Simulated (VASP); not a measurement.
# Be3PF3 (R3m) in VASP: single point with PBEsol

Aim: the single point of Be3PF3 with PBEsol.

Everything below comes from runs of VASP 6.6.1. Logs are shortened: lines on timing, memory, paths and dates and some standing lists are left out, and cuts for length are marked.

**1. The cell of the first run**

Symmetry: R3m, No. 160, trigonal system. The conventional cell has a = 5.853 Å, b = 5.853 Å, c = 7.168 Å, α = 90.00°, β = 90.00°, γ = 120.00°. Within 2.3 Å of Be (site symmetry m) lie 2 F at 1.54 Å and 2 P at 2.14 to 2.22 Å and 2 Be at 2.30 Å. P (site symmetry 3m) has 6 Be at 2.14 to 2.22 Å and 3 F at 2.78 Å within 2.8 Å. F (site symmetry m) has 2 Be at 1.54 Å within 2.1 Å.

**2. Single point, PBEsol (atoms displaced along a vibrational mode)**

INCAR

```
SYSTEM = Be3PF3
PREC = Accurate
ENCUT = 520
EDIFF = 1E-7
ISMEAR = 0
SIGMA = 0.02
LREAL = .False.
LASPH = .True.
NELM = 80
ALGO = Normal
ISIF = 2
LWAVE = .False.
LCHARG = .True.
GGA = PS
LELF = .True.
LVHAR = .True.
NBANDS = 25
```

KPOINTS

```
regular mesh
0
Gamma
  8 8 8
  0 0 0
```

POSCAR

```
Be3PF3
1.0
    4.1386694348      0.0000000000      0.0000000000
    0.0000000000      4.1386694348      0.0000000000
    0.0000000000      0.0000000000      4.1386694348
Be P F
3 1 3
Direct
   -0.0046054681      0.3975395491      0.3975395491
    0.6024604509      0.0046054681      0.3975395491
    0.6024604509      0.3975395491      0.0046054681
    0.4858380163      0.5141619837      0.5141619837
    0.5073452221      0.0396395669      0.0396395669
   -0.0396395669      0.4926547779      0.0396395669
   -0.0396395669      0.0396395669      0.4926547779
```

Potentials or basis: VASP PAW PBE potentials, release 64 (Be, P, F).

The run is started by

```console
$ cat potpaw_PBE.64/Be/POTCAR potpaw_PBE.64/P/POTCAR potpaw_PBE.64/F/POTCAR > POTCAR
$ mpirun -np 1 vasp_std > vasp.out
```

OUTCAR:

```text
SYSTEM = Be3PF3
   PREC = Accurate
   ENCUT = 520
   EDIFF = 1E-7
   ISMEAR = 0
   LREAL = .False.
   LASPH = .True.
   NELM = 80
   ISIF = 2
   GGA = PS

 ion  position               nearest neighbor table
   1  0.995  0.398  0.398-   6 1.54   7 1.54   4 2.14   4 2.22   2 2.30   3 2.30
   2  0.602  0.005  0.398-   5 1.54   7 1.54   4 2.14   4 2.22   3 2.30   1 2.30
   3  0.602  0.398  0.005-   5 1.54   6 1.54   4 2.14   4 2.22   2 2.30   1 2.30
   4  0.486  0.514  0.514-   1 2.14   2 2.14   3 2.14   1 2.22   3 2.22   2 2.22
   5  0.507  0.040  0.040-   2 1.54   3 1.54
   6  0.960  0.493  0.040-   1 1.54   3 1.54
   7  0.960  0.040  0.493-   1 1.54   2 1.54

  LATTYP: Found a simple cubic cell.
 ALAT       =     4.1386694348

  Lattice vectors:

 A1 = (   4.1386694348,   0.0000000000,   0.0000000000)
 A2 = (   0.0000000000,   4.1386694348,   0.0000000000)
 A3 = (   0.0000000000,   0.0000000000,   4.1386694348)

Analysis of symmetry for initial positions (statically):
=====================================================================
 Subroutine PRICEL returns:
 Original cell was already a primitive cell.

 Routine SETGRP: Setting up the symmetry group for a
 simple cubic supercell.

 Subroutine GETGRP returns: Found  6 space group operations
 (whereof  6 operations were pure point group operations)
 out of a pool of 48 trial point group operations.

The static configuration has the point symmetry C_3v.

Analysis of symmetry for dynamics (positions and initial velocities):
=====================================================================
 Subroutine PRICEL returns:
 Original cell was already a primitive cell.

 Routine SETGRP: Setting up the symmetry group for a
 simple cubic supercell.

 Subroutine GETGRP returns: Found  6 space group operations
 (whereof  6 operations were pure point group operations)
 out of a pool of 48 trial point group operations.

The dynamic configuration has the point symmetry C_3v.

 Subroutine INISYM returns: Found  6 space group operations
 (whereof  6 operations are pure point group operations),
 and found     1 'primitive' translations

----------------------------------------------------------------------------------------

                                     Primitive cell

  volume of cell :      70.8895

  direct lattice vectors                    reciprocal lattice vectors
     4.138669435  0.000000000  0.000000000     0.241623550  0.000000000  0.000000000
     0.000000000  4.138669435  0.000000000     0.000000000  0.241623550  0.000000000
     0.000000000  0.000000000  4.138669435     0.000000000  0.000000000  0.241623550

  length of vectors
     4.138669435  4.138669435  4.138669435     0.241623550  0.241623550  0.241623550

  position of ions in fractional coordinates (direct lattice)
     0.995394532  0.397539549  0.397539549
     0.602460451  0.004605468  0.397539549
     0.602460451  0.397539549  0.004605468
     0.485838016  0.514161984  0.514161984
     0.507345222  0.039639567  0.039639567
     0.960360433  0.492654778  0.039639567
     0.960360433  0.039639567  0.492654778

  ion indices of the primitive-cell ions
   primitive index   ion index
                 1           1
                 2           2
                 3           3
                 4           4
                 5           5
                 6           6
                 7           7

----------------------------------------------------------------------------------------

 KPOINTS: regular mesh

Automatic generation of k-mesh.
 Grid dimensions read from file:
 generate k-points for:    8    8    8

 Generating k-lattice:

  Cartesian coordinates                     Fractional coordinates (reciprocal lattice)
     0.030202944  0.000000000  0.000000000     0.125000000  0.000000000  0.000000000
     0.000000000  0.030202944  0.000000000     0.000000000  0.125000000  0.000000000
     0.000000000  0.000000000  0.030202944     0.000000000  0.000000000  0.125000000

  Length of vectors
     0.030202944  0.030202944  0.030202944

  Shift w.r.t. Gamma in fractional coordinates (k-lattice)
     0.000000000  0.000000000  0.000000000

 Subroutine IBZKPT returns following result:
 ===========================================

 Found     65 irreducible k-points:

 Following reciprocal coordinates:
            Coordinates               Weight
  0.000000  0.000000  0.000000      1.000000
  0.125000  0.000000  0.000000      6.000000
  0.250000  0.000000  0.000000      6.000000
  0.375000  0.000000  0.000000      6.000000
  0.500000  0.000000  0.000000      3.000000
  0.125000  0.125000  0.000000      6.000000
[... 16 lines left out ...]
 -0.125000  0.125000  0.125000      2.000000
  0.250000  0.125000  0.125000      6.000000
 [... further k-points ...]
   k-points           NKPTS =     65   k-points in BZ     NKDIM =     65   number of bands    NBANDS=     25
   number of dos      NEDOS =    301   number of ions     NIONS =      7
   total plane-waves  NPLWV =  32768
   dimension x,y,z NGX =    32 NGY =   32 NGZ =   32
   dimension x,y,z NGXF=    64 NGYF=   64 NGZF=   64
   ions per type =               3   1   3
   NGX,Y,Z   is equivalent  to a cutoff of  12.85, 12.85, 12.85 a.u.
   NGXF,Y,Z  is equivalent  to a cutoff of  25.71, 25.71, 25.71 a.u.
 SYSTEM =  Be3PF3
   PREC   = accura    normal or accurate (medium, high low for compatibility)
   ISTART =      0    job   : 0-new  1-cont  2-samecut
   ICHARG =      2    charge: 1-file 2-atom 10-const
   ISPIN  =      1    spin polarized calculation?
   LNONCOLLINEAR =      F non collinear calculations
   LSORBIT =      F    spin-orbit coupling
   LASPH  =      T    aspherical Exc in radial PAW
   ENCUT  =  520.0 eV  38.22 Ry    6.18 a.u.   7.70  7.70  7.70*2*pi/ulx,y,z
   NELM   =     80;   NELMIN=  2; NELMDL= -5     # of ELM steps
   EDIFF  = 0.1E-06   stopping-criterion for ELM
   LREAL  =      F    real-space projection
   EDIFFG = 0.1E-05   stopping-criterion for IOM
   NSW    =      0    number of steps for IOM
   IBRION =     -1    ionic relax: 0-MD 1-quasi-New 2-CG
   NFREE  =      0    steps in history (QN), initial steepest desc. (CG)
   ISIF   =      2    stress and relaxation
   ISYM   =      2    0-nonsym 1-usesym 2-fastsym
   POTIM  = 0.5000    time-step for ionic-motion
   TEBEG  =    0.0;   TEEND  =   0.0 temperature during run
   PSTRESS=    0.0 pullay stress
   NELECT =      32.0000    total number of electrons
   NUPDOWN=      -1.0000    fix difference up-down
   EMIN   =  10.00;   EMAX   =-10.00  energy-range for DOS
   EFERMI =   0.00;   METHOD = LEGACY
   ISMEAR =     0;   SIGMA  =   0.02  broadening in eV -4-tet -1-fermi 0-gaus
   EFERMI_NEDOS =   21; number of points for ismear=-14 and -15
   IALGO  =     38    algorithm
   IMIX   =      4    mixing-type and parameters
     AMIX     =   0.40;   BMIX     =  1.00
     AMIX_MAG =   1.60;   BMIX_MAG =  1.00
  volume/ion in A,a.u.               =      10.13        68.34
  Fermi-wavevector in a.u.,A,eV,Ry     =   1.255830  2.373174 21.457860  1.577108
  Thomas-Fermi vector in A             =   2.389567
   LORBIT       =      0    0 simple, 1 ext, 2 COOP (PROOUT), +10 PAW based schemes
   GGA     = PS    functional components
   LHFCALC =     F    Hartree Fock is set to
   AEXX    =    0.0000 exact exchange contribution
   IVDW    =     0    specifies the selected vdW correction
   LEPSILON=     F    determine dielectric tensor
   LRPA    =     F    only Hartree local field effects (RPA)
 non-spin polarized calculation
 Gauss-broadening in eV      SIGMA  =   0.02
  energy-cutoff  :      520.00
  volume of cell :       70.89
 maximum number of plane-waves:      1935
   NGX = 15   NGY = 15   NGZ = 15

 number of electron      31.9999961 magnetization

 Free energy of the ion-electron system (eV)
  ---------------------------------------------------
  ext. energy  EPLUGINS =         0.00000000
  ---------------------------------------------------
  free energy    TOTEN  =       -36.22935679 eV

  energy without entropy =      -36.22935679  energy(sigma->0) =      -36.22935679

 E-fermi :   3.3436     XC(G=0): -10.1050

 val. band max:        3.2394561825   @ k =   0.0000   0.0000   0.0000
 cond. band min:       6.6947058589   @ k =   0.0000   0.0000   0.0000
 fundamental gap:      3.4552496764
 Fermi energy:         3.3435800580

 k-point     1 :       0.0000    0.0000    0.0000
  band No.  band energies     occupation
      1     -21.6898      2.00000
      2     -21.1236      2.00000
      3     -21.1236      2.00000
      4      -5.8583      2.00000
      5      -4.6317      2.00000
      6      -4.4640      2.00000
[... 17 lines left out ...]
     24      16.2195      0.00000
     25      16.2195      0.00000

 k-point     2 :       0.1250    0.0000    0.0000
  band No.  band energies     occupation
      1     -21.6742      2.00000
      2     -21.1388      2.00000
      3     -21.1233      2.00000
      4      -6.0469      2.00000
      5      -4.5627      2.00000
      6      -4.4252      2.00000
[... 17 lines left out ...]
     24      16.0227      0.00000
     25      16.3324      0.00000

 k-point     3 :       0.2500    0.0000    0.0000
  band No.  band energies     occupation
      1     -21.6336      2.00000
      2     -21.1807      2.00000
      3     -21.1239      2.00000
      4      -6.3556      2.00000
      5      -4.4434      2.00000
      6      -4.3214      2.00000
[... 552 lines left out ...]
 k-point    23 :      -0.1250    0.1250    0.1250
  band No.  band energies     occupation
      1     -21.6432      2.00000
      2     -21.1472      2.00000
      3     -21.1472      2.00000
      4      -6.2906      2.00000
      5      -4.3595      2.00000
      6      -4.3595      2.00000
[... 17 lines left out ...]
     24      16.3350      0.00000
     25      16.3351      0.00000

 k-point    24 :       0.2500    0.1250    0.1250
  band No.  band energies     occupation
      1     -21.6076      2.00000
      2     -21.1831      2.00000
      3     -21.1471      2.00000
      4      -6.4645      2.00000
      5      -4.3967      2.00000
      6      -4.2436      2.00000
[... 17 lines left out ...]
     24      15.7259      0.00000
     25      15.8150      0.00000

 [... further k-points ...]

------------------------ aborting loop because EDIFF is reached ----------------------------------------

  FORCE on cell =-STRESS in cart. coord.  units (eV):
  Direction    XX          YY          ZZ          XY          YZ          ZX
  --------------------------------------------------------------------------------------
  -------------------------------------------------------------------------------------
  Total        6.6199448      6.6199448      6.6199448     -0.1611256      0.1611256     -0.1611256
  in kB      149.6176157    149.6176157    149.6176157     -3.6416048      3.6416048     -3.6416048
  external PRESSURE =     149.6176157 kB  Pullay stress =       0.0000000 kB

 VOLUME and BASIS-vectors are now :
 -----------------------------------------------------------------------------
  energy-cutoff  :      520.00
  volume of cell :       70.89
      direct lattice vectors                 reciprocal lattice vectors
     4.138669435  0.000000000  0.000000000     0.241623550  0.000000000  0.000000000
     0.000000000  4.138669435  0.000000000     0.000000000  0.241623550  0.000000000
     0.000000000  0.000000000  4.138669435     0.000000000  0.000000000  0.241623550

 POSITION                                       TOTAL-FORCE (eV/Angst)
 -----------------------------------------------------------------------------------
      4.11961      1.64528      1.64528         0.782678      0.664281      0.664281
      2.49338      0.01906      1.64528        -0.664281     -0.782678      0.664281
      2.49338      1.64528      0.01906        -0.664281      0.664281     -0.782678
      2.01072      2.12795      2.12795        -0.923246      0.923246      0.923246
      2.09973      0.16406      0.16406         0.364828     -0.552151     -0.552151
      3.97461      2.03894      0.16406         0.552151     -0.364828     -0.552151
      3.97461      0.16406      2.03894         0.552151     -0.552151     -0.364828
 -----------------------------------------------------------------------------------
    total drift:                                0.000152     -0.000152     -0.000152

  FREE ENERGIE OF THE ION-ELECTRON SYSTEM (eV)
  ---------------------------------------------------
  free  energy   TOTEN  =       -36.2293567853 eV

  energy  without entropy=      -36.2293567853  energy(sigma->0) =      -36.22935679
```

Wall time 57 s (1 thread of Intel Xeon 6975P-C (Granite Rapids), shared host); peak memory 0.23 GiB.

Results:

- Free energy: -36.2294 eV
- Pressure: 15.0 GPa
- Largest force: 1.599 eV/Å
- Band gap on the k mesh: 3.46 eV

Forces in eV/Å, atoms in the order of the input:
```
Be   0.783  0.664  0.664
Be  -0.664 -0.783  0.664
Be  -0.664  0.664 -0.783
P   -0.923  0.923  0.923
F    0.365 -0.552 -0.552
F    0.552 -0.365 -0.552
F    0.552 -0.552 -0.365
```

Stress tensor (GPa, compression positive):
```
14.96 -0.36 -0.36
-0.36 14.96  0.36
-0.36  0.36 14.96
```

Caveat: the cell differs from its parent crystal (atoms displaced along a vibrational mode); the cell stands under pressure; the PAW data sets were made with another functional, which shifts forces and pressure a little. A k mesh can miss the band edges.
